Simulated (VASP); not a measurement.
Input:

```xyz
1
Lattice="0.0000 1.9115 1.9115 1.9115 0.0000 1.9115 1.9115 1.9115 0.0000" Properties=species:S:1:pos:R:3 pbc="T T T"
Rh     0.0000     0.0000     0.0000
```

Level of theory: PBE GGA, VASP's PBE PAW potentials (set 64) (plane waves; VASP). Numerical set-up: 480 eV cut-off, 16×16×16 Γ-centred mesh, first-order Methfessel-Paxton smearing of 0.10 eV, potentials Rh_pv.

The relaxation starts from this cell, which is not at zero pressure but at about 1.5 GPa at this level; other phases were not tried.

### Question
The cell is relaxed at 30 GPa. What happens?

### Answer
The volume per atom goes from 13.97 to 12.81 Å³ (-8.3 %), and the cell becomes a = b = c = 3.7147 Å, α = β = γ = 90.00°, space group Fm-3m.

The compound is Rh in the fcc structure.
